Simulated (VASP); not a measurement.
Wanted: the native input for a VASP 6.6.1 run.

- Task: single point
- Functional: r2SCAN
- Potentials or basis: VASP PAW PBE potentials, release 64 (K_sv, Al, S)
- Cutoff: 520 eV
- k mesh: 6 × 6 × 6
- Occupations: fermi-dirac, width 0.05 eV
- Spin: no spin polarisation
- Dipole correction: no
- Further INCAR settings: ALGO = Normal; EDIFF = 1e-06; NBANDS = 23

Crystal: KAlS3.

```
K Al S
1.0
     4.73632    0.00000    0.00000
     0.00000    4.73632    0.00000
     0.00000    0.00000    4.73632
K Al S
1 1 3
Direct
  0.00000 0.00000 0.00000
  0.50000 0.50000 0.50000
  0.50000 0.50000 0.00000
  0.00000 0.50000 0.50000
  0.50000 0.00000 0.50000
```

These files were run (other wordings do the same):

POSCAR

```
KAlS3
1.0
    4.7363223698      0.0000000000      0.0000000000
    0.0000000000      4.7363223698      0.0000000000
    0.0000000000      0.0000000000      4.7363223698
K Al S
1 1 3
Direct
    0.0000000000      0.0000000000      0.0000000000
    0.5000000000      0.5000000000      0.5000000000
    0.5000000000      0.5000000000      0.0000000000
    0.0000000000      0.5000000000      0.5000000000
    0.5000000000      0.0000000000      0.5000000000
```

INCAR.step1

```
PREC = Accurate
ENCUT = 520
ISMEAR = -1
SIGMA = 0.05
LREAL = F
LASPH = T
NELM = 100
NBANDS = 23
GGA = PE
ALGO = Normal
EDIFF = 1E-4
LWAVE = T
LCHARG = F
```

INCAR.step2

```
PREC = Accurate
ENCUT = 520
EDIFF = 1E-6
ISMEAR = -1
SIGMA = 0.05
LREAL = F
LASPH = T
NELM = 100
ALGO = Normal
ISIF = 2
LWAVE = F
LCHARG = F
METAGGA = R2SCAN
LMIXTAU = T
NBANDS = 23
ISTART = 1
```

KPOINTS

```
regular mesh
0
Gamma
  6 6 6
```

Potentials or basis: VASP PAW PBE potentials, release 64 (K_sv, Al, S).

Run with:

```bash
$ cat potpaw_PBE.64/K_sv/POTCAR potpaw_PBE.64/Al/POTCAR potpaw_PBE.64/S/POTCAR > POTCAR
$ cp INCAR.step1 INCAR
$ mpirun -np 1 vasp_std > vasp.out
$ cp INCAR.step2 INCAR
$ mpirun -np 1 vasp_std > vasp.out
```

Results of the run:

```json
{
 "Pressure": "-0.2 GPa",
 "Band gap on the k mesh": "zero (band 15 reaches 3.68 eV, above the bottom of band 16 at 2.44 eV)"
}
```

Caveat: the PAW data sets were made with another functional, which shifts forces and pressure a little.

Run time: 2.2 min on 1 thread of Intel(R) Xeon(R) Platinum 8259CL CPU @ 2.50GHz (Skylake/Cascade Lake), with other jobs on the host, peak memory 0.23 GiB.
